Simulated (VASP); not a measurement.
# SiBBr (R3m) in VASP: single point with PBE

Aim: the single point of SiBBr with PBE.

Everything below comes from runs of VASP 6.6.1. Logs are shortened: lines on timing, memory, paths and dates and some standing lists are left out, and cuts for length are marked.

### Step 1. The structure

Symmetry: R3m, No. 160, trigonal system. The conventional cell has a = 3.519 Å, b = 3.519 Å, c = 15.247 Å, α = 90.00°, β = 90.00°, γ = 120.00°. Around Si (site symmetry 3m) lie 3 B at 2.05 Å. B (site symmetry 3m) has 3 Si at 2.05 Å and 1 Br at 2.31 Å as nearest neighbours. Around Br (site symmetry 3m) lie 1 B at 2.31 Å and 1 Si at 2.50 Å.

The cell was built by a generator and needn't be a form met in nature.

### Step 2. Single point, PBE

INCAR

```
SYSTEM = SiBBr
PREC = Accurate
ENCUT = 520
EDIFF = 1E-6
ISMEAR = 0
SIGMA = 0.1
LREAL = .False.
LASPH = .True.
NELM = 100
ALGO = Fast
ISIF = 2
LWAVE = .False.
LCHARG = .True.
GGA = PE
LELF = .True.
LVHAR = .True.
NBANDS = 14
```

KPOINTS

```
Automatic mesh
0
Gamma
  18 18 18
  0 0 0
```

POSCAR

```
SiBBr
1.0
    1.7596483924      1.0159334730      5.0822225388
   -1.7596483924      1.0159334730      5.0822225388
    0.0000000000     -2.0318669460      5.0822225388
Si B Br
1 1 1
Direct
    0.0751112577      0.0751112577      0.0751112577
    0.3904473925      0.3904473925      0.3904473925
    0.2388626397      0.2388626397      0.2388626397
```

Potentials or basis: VASP PAW PBE potentials, release 64 (Si, B, Br).

On the command line:

```sh
$ cat potpaw_PBE.64/Si/POTCAR potpaw_PBE.64/B/POTCAR potpaw_PBE.64/Br/POTCAR > POTCAR
$ mpirun -np 1 vasp_std > vasp.out
```

OUTCAR:

```text
SYSTEM = SiBBr
   PREC = Accurate
   ENCUT = 520
   EDIFF = 1E-6
   ISMEAR = 0
   LREAL = .False.
   LASPH = .True.
   NELM = 100
   ISIF = 2
   GGA = PE

 ion  position               nearest neighbor table
   1  0.075  0.075  0.075-   2 2.05   2 2.05   2 2.05   3 2.50
   2  0.390  0.390  0.390-   1 2.05   1 2.05   1 2.05   3 2.31
   3  0.239  0.239  0.239-   2 2.31   1 2.50

  LATTYP: Found a trigonal (rhomboedric) cell.
 ALAT       =     5.4733416868
 COS(alpha) =     0.7932827742

  Lattice vectors:

 A1 = (   1.7596483924,   1.0159334730,   5.0822225388)
 A2 = (  -1.7596483924,   1.0159334730,   5.0822225388)
 A3 = (   0.0000000000,  -2.0318669460,   5.0822225388)

Analysis of symmetry for initial positions (statically):
=====================================================================
 Subroutine PRICEL returns:
 Original cell was already a primitive cell.

 Routine SETGRP: Setting up the symmetry group for a
 trigonal (rhombohedral) supercell.

 Subroutine GETGRP returns: Found  6 space group operations
 (whereof  6 operations were pure point group operations)
 out of a pool of 12 trial point group operations.

The static configuration has the point symmetry C_3v.

Analysis of symmetry for dynamics (positions and initial velocities):
=====================================================================
 Subroutine PRICEL returns:
 Original cell was already a primitive cell.

 Routine SETGRP: Setting up the symmetry group for a
 trigonal (rhombohedral) supercell.

 Subroutine GETGRP returns: Found  6 space group operations
 (whereof  6 operations were pure point group operations)
 out of a pool of 12 trial point group operations.

The dynamic configuration has the point symmetry C_3v.

 Subroutine INISYM returns: Found  6 space group operations
 (whereof  6 operations are pure point group operations),
 and found     1 'primitive' translations

----------------------------------------------------------------------------------------

                                     Primitive cell

  volume of cell :      54.5125

  direct lattice vectors                    reciprocal lattice vectors
     1.759648392  1.015933473  5.082222539     0.284147675  0.164052737  0.065588103
    -1.759648392  1.015933473  5.082222539    -0.284147675  0.164052737  0.065588103
     0.000000000 -2.031866946  5.082222539     0.000000000 -0.328105474  0.065588103

  length of vectors
     5.473341687  5.473341687  5.473341687     0.334596774  0.334596774  0.334596774

  position of ions in fractional coordinates (direct lattice)
     0.075111258  0.075111258  0.075111258
     0.390447393  0.390447393  0.390447393
     0.238862640  0.238862640  0.238862640

  ion indices of the primitive-cell ions
   primitive index   ion index
                 1           1
                 2           2
                 3           3

----------------------------------------------------------------------------------------

 KPOINTS: Automatic mesh

Automatic generation of k-mesh.
 Grid dimensions read from file:
 generate k-points for:   18   18   18

 Generating k-lattice:

  Cartesian coordinates                     Fractional coordinates (reciprocal lattice)
     0.015785982  0.009114041  0.003643783     0.055555556  0.000000000  0.000000000
    -0.015785982  0.009114041  0.003643783     0.000000000  0.055555556  0.000000000
     0.000000000 -0.018228082  0.003643783     0.000000000  0.000000000  0.055555556

  Length of vectors
     0.018588710  0.018588710  0.018588710

  Shift w.r.t. Gamma in fractional coordinates (k-lattice)
     0.000000000  0.000000000  0.000000000

 Subroutine IBZKPT returns following result:
 ===========================================

 Found    580 irreducible k-points:

 Following reciprocal coordinates:
            Coordinates               Weight
  0.000000  0.000000  0.000000      1.000000
  0.055556  0.000000  0.000000      6.000000
  0.111111  0.000000  0.000000      6.000000
  0.166667  0.000000  0.000000      6.000000
  0.222222  0.000000  0.000000      6.000000
  0.277778 -0.000000 -0.000000      6.000000
[... 16 lines left out ...]
 -0.277778  0.055556 -0.000000     12.000000
 -0.222222  0.055556  0.000000     12.000000
 [... further k-points ...]
   k-points           NKPTS =    580   k-points in BZ     NKDIM =    580   number of bands    NBANDS=     14
   number of dos      NEDOS =    301   number of ions     NIONS =      3
   total plane-waves  NPLWV =  74088
   dimension x,y,z NGX =    42 NGY =   42 NGZ =   42
   dimension x,y,z NGXF=    84 NGYF=   84 NGZF=   84
   ions per type =               1   1   1
   NGX,Y,Z   is equivalent  to a cutoff of  12.76, 12.76, 12.76 a.u.
   NGXF,Y,Z  is equivalent  to a cutoff of  25.51, 25.51, 25.51 a.u.
 SYSTEM =  SiBBr
   PREC   = accura    normal or accurate (medium, high low for compatibility)
   ISTART =      0    job   : 0-new  1-cont  2-samecut
   ICHARG =      2    charge: 1-file 2-atom 10-const
   ISPIN  =      1    spin polarized calculation?
   LNONCOLLINEAR =      F non collinear calculations
   LSORBIT =      F    spin-orbit coupling
   LASPH  =      T    aspherical Exc in radial PAW
   ENCUT  =  520.0 eV  38.22 Ry    6.18 a.u.  10.18 10.18 10.18*2*pi/ulx,y,z
   NELM   =    100;   NELMIN=  2; NELMDL= -5     # of ELM steps
   EDIFF  = 0.1E-05   stopping-criterion for ELM
   LREAL  =      F    real-space projection
   EDIFFG = 0.1E-04   stopping-criterion for IOM
   NSW    =      0    number of steps for IOM
   IBRION =     -1    ionic relax: 0-MD 1-quasi-New 2-CG
   NFREE  =      0    steps in history (QN), initial steepest desc. (CG)
   ISIF   =      2    stress and relaxation
   ISYM   =      2    0-nonsym 1-usesym 2-fastsym
   POTIM  = 0.5000    time-step for ionic-motion
   TEBEG  =    0.0;   TEEND  =   0.0 temperature during run
   PSTRESS=    0.0 pullay stress
   NELECT =      14.0000    total number of electrons
   NUPDOWN=      -1.0000    fix difference up-down
   EMIN   =  10.00;   EMAX   =-10.00  energy-range for DOS
   EFERMI =   0.00;   METHOD = LEGACY
   ISMEAR =     0;   SIGMA  =   0.10  broadening in eV -4-tet -1-fermi 0-gaus
   EFERMI_NEDOS =   21; number of points for ismear=-14 and -15
   IALGO  =     68    algorithm
   IMIX   =      4    mixing-type and parameters
     AMIX     =   0.40;   BMIX     =  1.00
     AMIX_MAG =   1.60;   BMIX_MAG =  1.00
  volume/ion in A,a.u.               =      18.17       122.62
  Fermi-wavevector in a.u.,A,eV,Ry     =   1.040604  1.966456 14.733159  1.082857
  Thomas-Fermi vector in A             =   2.175187
   LORBIT       =      0    0 simple, 1 ext, 2 COOP (PROOUT), +10 PAW based schemes
   GGA     = PE    functional components
   LHFCALC =     F    Hartree Fock is set to
   AEXX    =    0.0000 exact exchange contribution
   IVDW    =     0    specifies the selected vdW correction
   LEPSILON=     F    determine dielectric tensor
   LRPA    =     F    only Hartree local field effects (RPA)
 non-spin polarized calculation
 RMM-DIIS sequential band-by-band and
 Gauss-broadening in eV      SIGMA  =   0.10
  energy-cutoff  :      520.00
  volume of cell :       54.51
 maximum number of plane-waves:      1504
 NGX is ok and might be reduce to    42
   NGX = 21   NGY = 21   NGZ = 21

 number of electron      14.0000000 magnetization

 Free energy of the ion-electron system (eV)
  ---------------------------------------------------
  ext. energy  EPLUGINS =         0.00000000
  ---------------------------------------------------
  free energy    TOTEN  =       -13.16462957 eV

  energy without entropy =      -13.16082191  energy(sigma->0) =      -13.16272574

 E-fermi :   4.1380     XC(G=0):  -9.5727

 val. band max:        4.1354074539   @ k =  -0.4444   0.3889   0.3889
 cond. band min:       4.1387796617   @ k =   0.5000   0.5000   0.2778
 fundamental gap:      0.0033722078
 Fermi energy:         4.1379634735

 k-point     1 :       0.0000    0.0000    0.0000
  band No.  band energies     occupation
      1     -11.8548      2.00000
      2      -5.7328      2.00000
      3      -2.7549      2.00000
      4       2.8720      2.00000
      5       2.8720      2.00000
      6       3.8853      1.99965
      7       3.8853      1.99965
      8       6.8565      0.00000
      9       9.0123      0.00000
     10       9.5294      0.00000
     11       9.5294      0.00000
     12      10.3344      0.00000
     13      12.2756      0.00000
     14      15.2933      0.00000

 k-point     2 :       0.0556    0.0000    0.0000
  band No.  band energies     occupation
      1     -11.8347      2.00000
      2      -5.7049      2.00000
      3      -2.7202      2.00000
      4       2.6857      2.00000
      5       2.8387      2.00000
      6       3.6855      2.00000
      7       3.8223      1.99999
      8       6.9594      0.00000
      9       9.0859      0.00000
     10       9.4755      0.00000
     11       9.6734      0.00000
     12      10.4227      0.00000
     13      12.3265      0.00000
     14      14.3485      0.00000

 k-point     3 :       0.1111    0.0000    0.0000
  band No.  band energies     occupation
      1     -11.7760      2.00000
      2      -5.6208      2.00000
      3      -2.6201      2.00000
      4       2.1741      2.00000
      5       2.7455      2.00000
      6       3.2268      2.00000
      7       3.6526      2.00000
      8       7.1106      0.00000
      9       9.2214      0.00000
     10       9.3518      0.00000
     11      10.0835      0.00000
     12      10.6891      0.00000
     13      12.4629      0.00000
     14      13.7780      0.00000
[... 324 lines left out ...]
 k-point    23 :      -0.2778    0.0556   -0.0000
  band No.  band energies     occupation
      1     -11.3638      2.00000
      2      -4.7725      2.00000
      3      -2.2204      2.00000
      4      -0.3315      2.00000
      5       1.3830      2.00000
      6       2.1379      2.00000
      7       2.7456      2.00000
      8       6.8088      0.00000
      9       8.1677      0.00000
     10       9.3801      0.00000
     11      11.0090      0.00000
     12      12.2601      0.00000
     13      13.1991      0.00000
     14      13.8160      0.00000

 k-point    24 :      -0.2222    0.0556    0.0000
  band No.  band energies     occupation
      1     -11.4943      2.00000
      2      -5.0690      2.00000
      3      -2.3053      2.00000
      4       0.3675      2.00000
      5       1.6980      2.00000
      6       2.3507      2.00000
      7       2.9793      2.00000
      8       7.0753      0.00000
      9       8.6955      0.00000
     10       9.3358      0.00000
     11      11.2352      0.00000
     12      11.6953      0.00000
     13      12.6755      0.00000
     14      13.8038      0.00000

 [... further k-points ...]

------------------------ aborting loop because EDIFF is reached ----------------------------------------

  FORCE on cell =-STRESS in cart. coord.  units (eV):
  Direction    XX          YY          ZZ          XY          YZ          ZX
  --------------------------------------------------------------------------------------
  -------------------------------------------------------------------------------------
  Total        0.0042609      0.0042609      0.0119129      0.0000000      0.0000000      0.0000000
  in kB        0.1252315      0.1252315      0.3501311      0.0000000      0.0000000      0.0000000
  external PRESSURE =       0.2001981 kB  Pullay stress =       0.0000000 kB

 VOLUME and BASIS-vectors are now :
 -----------------------------------------------------------------------------
  energy-cutoff  :      520.00
  volume of cell :       54.51
      direct lattice vectors                 reciprocal lattice vectors
     1.759648392  1.015933473  5.082222539     0.284147675  0.164052737  0.065588103
    -1.759648392  1.015933473  5.082222539    -0.284147675  0.164052737  0.065588103
     0.000000000 -2.031866946  5.082222539     0.000000000 -0.328105474  0.065588103

 POSITION                                       TOTAL-FORCE (eV/Angst)
 -----------------------------------------------------------------------------------
      0.00000      0.00000      1.14520         0.000000      0.000000      0.000487
      0.00000      0.00000      5.95302         0.000000      0.000000      0.002869
      0.00000      0.00000      3.64186         0.000000     -0.000000     -0.003355
 -----------------------------------------------------------------------------------
    total drift:                                0.000000      0.000000     -0.000083

  FREE ENERGIE OF THE ION-ELECTRON SYSTEM (eV)
  ---------------------------------------------------
  free  energy   TOTEN  =       -13.1646295652 eV

  energy  without entropy=      -13.1608219144  energy(sigma->0) =      -13.16272574
```

Wall time 7.4 min (1 thread of Intel Xeon 6975P-C (Granite Rapids), shared host); peak memory 0.65 GiB.

Results:

```
Free energy            : -13.1646 eV
Pressure               : 0.0 GPa
Largest force          : 0.003 eV/Å
Band gap on the k mesh : none (metal or under the smearing width)
```

Forces in eV/Å, atoms in the order of the input:
```
Si   0.000  0.000  0.000
B    0.000  0.000  0.003
Br   0.000  0.000 -0.003
```
